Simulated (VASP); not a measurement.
VASP runs on AlN (space group P6_3mc) share one base input (LDA (Ceperley-Alder, Perdew-Zunger), plane waves, VASP's LDA PAW potentials (set 64)) and change the settings named in each case.

**KPOINTS**
```
K-points
0
Gamma
  10 10 2
0 0 0
```

### POSCAR
```
AlN
1
    3.1485180000     0.0000000000     0.0000000000
   -1.5742590000     2.7266960000     0.0000000000
    0.0000000000     0.0000000000    15.4496430000
Al N
6 6
Direct
  0.0000000000   0.0000000000   0.0000000000
  0.0000000000   0.0000000000   0.5000000000
  0.6666670000   0.3333330000   0.8332500000
  0.3333330000   0.6666670000   0.3332500000
  0.6666670000   0.3333330000   0.1665000000
  0.3333330000   0.6666670000   0.6665000000
  0.0000000000   0.0000000000   0.8746000000
  0.0000000000   0.0000000000   0.3746000000
  0.6666670000   0.3333330000   0.7078500000
  0.3333330000   0.6666670000   0.2078500000
  0.6666670000   0.3333330000   0.0415000000
  0.3333330000   0.6666670000   0.5415000000
```

INCAR:
```
ALGO = Normal
EDIFF = 1E-6
ENCUT = 400
ISIF = 2
ISMEAR = 1
LASPH = .TRUE.
LCHARG = .FALSE.
LREAL = .FALSE.
LWAVE = .FALSE.
NELM = 100
PREC = Accurate
SIGMA = 0.272
SYSTEM = AlN
```

POTCAR, in this order: Al N (LDA.64 set). Program: vasp_std.

| change | E(σ→0) (eV/atom) | pressure (GPa) | −TS (eV) |
|---|---|---|---|
| base run | -8.1590 | -16.85 | 0.0244 |
| ISMEAR = -1, SIGMA = 0.3 | -8.1588 | -16.84 | -0.0073 |
| LMIXTAU = .TRUE., METAGGA = R2SCAN, POTCAR Al N (PBE.64 set) | -9.5628 | ___ | 0.0244 |
| KPOINTS 1×1×1 Γ-centred mesh | -5.3912 | -4.64 | 0.1375 |
| ENCUT = 240 | -8.1037 | -62.04 | 0.0203 |
| NBANDS = 28 | -8.1590 | -16.85 | 0.0244 |
| IVDW = 13 (refused) | - | - | - |

Q: Fill in the missing entries.

A: 
- LMIXTAU = .TRUE., METAGGA = R2SCAN, POTCAR Al N (PBE.64 set), pressure (GPa): -15.27

Energies of different potentials or functionals have different zeros. Tetrahedral AlN is a wide-gap insulator, so the −TS terms under ISMEAR = 1 are artefacts of Methfessel–Paxton smearing, not a sign of a metal. The far more negative pressure at ENCUT = 240 is Pulay stress from the small basis.

Left out are runs that ran out of time, are held back, or changed the cell or the kind of run, fixed moments of cells without a moment, rows past the twelfth, gaps on odd meshes, pressures of charged cells and columns that move by less than the noise.

The structure was generated: AlN was put into an ordered model structure, which need not be its known phase. The cell was not relaxed at this level.
